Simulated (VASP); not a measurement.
```
CELL_PARAMETERS angstrom
      0.00000     2.57000     2.57000
      2.57000     0.00000     2.57000
      2.57000     2.57000     0.00000
ATOMIC_POSITIONS crystal
  Eu 0.00000 0.00000 0.00000
  O  0.50000 0.50000 0.50000
```

Computed with PBE GGA, VASP's PBE PAW potentials (set 64) (plane waves; VASP 6.6.1). Run with 520 eV cut-off, 8×8×8 Γ-centred mesh, Gaussian smearing of 0.050 eV, potentials Eu_2 O.

The 4f electrons are frozen in the core of the lanthanide potential, so 4f levels, which can set the real gap, and their magnetism are missing.

Task: Give the stress tensor in GPa (positive for a compressed cell).

Result: 
```
-8.57   0.00   0.00
 0.00  -8.57   0.00
 0.00   0.00  -8.57
```
The pressure is its mean diagonal, -8.57 GPa.

The compound is EuO in the rock salt structure. The cell was not relaxed at this level.
